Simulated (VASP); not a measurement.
Consider the following.

```xyz
12
Lattice="6.9919 0.0000 0.0000 0.0000 4.1809 0.0000 0.0000 0.0000 7.9821" Properties=species:S:1:pos:R:3 pbc="T T T"
Mg     0.2257     1.0452     6.6630
Mg     6.7662     3.1357     1.3191
Mg     3.2702     3.1357     2.6720
Mg     3.7217     1.0452     5.3102
Mg     0.9771     1.0452     3.5062
Mg     6.0148     3.1357     4.4759
Mg     2.5189     3.1357     7.4972
Mg     4.4731     1.0452     0.4849
Si     1.7703     1.0452     0.9976
Si     5.2216     3.1357     6.9846
Si     1.7257     3.1357     4.9886
Si     5.2663     1.0452     2.9935
```

Computed with r2SCAN meta-GGA, VASP's PBE PAW potentials (set 64) (plane waves; VASP 6.6.1). Run with 400 eV cut-off, 5×8×5 Γ-centred mesh, tetrahedra with Blöchl corrections, potentials Mg Si.

Give the energies of bands 9 to 22 at the high-symmetry points, in eV from the Fermi level.

```json
[
 {"band": "9", "Γ": "-3.22", "X": "-1.32", "S": "-3.46", "Y": "-3.60", "Z": "-2.41", "U": "-2.01", "R": "-2.07", "T": "-3.47"},
 {"band": "10", "Γ": "-1.74", "X": "-1.32", "S": "-3.46", "Y": "-3.60", "Z": "-2.41", "U": "-2.01", "R": "-2.07", "T": "-3.47"},
 {"band": "11", "Γ": "-1.35", "X": "-1.15", "S": "-3.46", "Y": "-2.58", "Z": "-1.28", "U": "-1.80", "R": "-2.07", "T": "-2.55"},
 {"band": "12", "Γ": "-0.27", "X": "-1.15", "S": "-3.46", "Y": "-2.58", "Z": "-1.28", "U": "-1.80", "R": "-2.07", "T": "-2.55"},
 {"band": "13", "Γ": "-0.14", "X": "-0.81", "S": "-1.07", "Y": "-2.32", "Z": "-0.97", "U": "-0.80", "R": "-1.48", "T": "-2.05"},
 {"band": "14", "Γ": "-0.13", "X": "-0.81", "S": "-1.07", "Y": "-2.32", "Z": "-0.97", "U": "-0.80", "R": "-1.48", "T": "-2.05"},
 {"band": "15", "Γ": "-0.11", "X": "-0.12", "S": "-1.07", "Y": "-1.49", "Z": "0.10", "U": "-0.67", "R": "-1.48", "T": "-1.31"},
 {"band": "16", "Γ": "0.28", "X": "-0.12", "S": "-1.07", "Y": "-1.49", "Z": "0.10", "U": "-0.67", "R": "-1.48", "T": "-1.31"},
 {"band": "17", "Γ": "0.72", "X": "0.57", "S": "1.42", "Y": "-0.29", "Z": "1.31", "U": "1.33", "R": "0.58", "T": "0.32"},
 {"band": "18", "Γ": "1.05", "X": "0.57", "S": "1.42", "Y": "-0.29", "Z": "1.31", "U": "1.33", "R": "0.58", "T": "0.32"},
 {"band": "19", "Γ": "2.04", "X": "1.55", "S": "1.42", "Y": "2.11", "Z": "3.00", "U": "1.93", "R": "0.58", "T": "1.05"},
 {"band": "20", "Γ": "2.60", "X": "1.55", "S": "1.42", "Y": "2.11", "Z": "3.00", "U": "1.93", "R": "0.58", "T": "1.05"},
 {"band": "21", "Γ": "2.75", "X": "2.20", "S": "2.94", "Y": "3.29", "Z": "3.18", "U": "3.14", "R": "1.52", "T": "1.59"},
 {"band": "22", "Γ": "2.96", "X": "2.20", "S": "2.94", "Y": "3.29", "Z": "3.18", "U": "3.14", "R": "1.52", "T": "1.59"}
]
```

It has no gap at this level: it comes out as a metal or semimetal.

The structure comes from a computed database's Mg2Si entry (Pnma); how it stands against other phases isn't given here. It was relaxed first.
